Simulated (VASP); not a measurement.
Computed with LDA (Ceperley-Alder, Perdew-Zunger), VASP's LDA PAW potentials (set 64) (plane waves; VASP).

Gaps are without spin-orbit coupling.

Task: Order these relaxed crystals by band gap, smallest first: LiI, Fm-3m (225); ZrO2, Fm-3m (225); ZrO2, P4_2/nmc (137); CaF2, Fm-3m (225).

Result: ZrO2, Fm-3m (225) (3.32 eV), ZrO2, P4_2/nmc (137) (3.96 eV), LiI, Fm-3m (225) (4.28 eV), CaF2, Fm-3m (225) (7.31 eV)
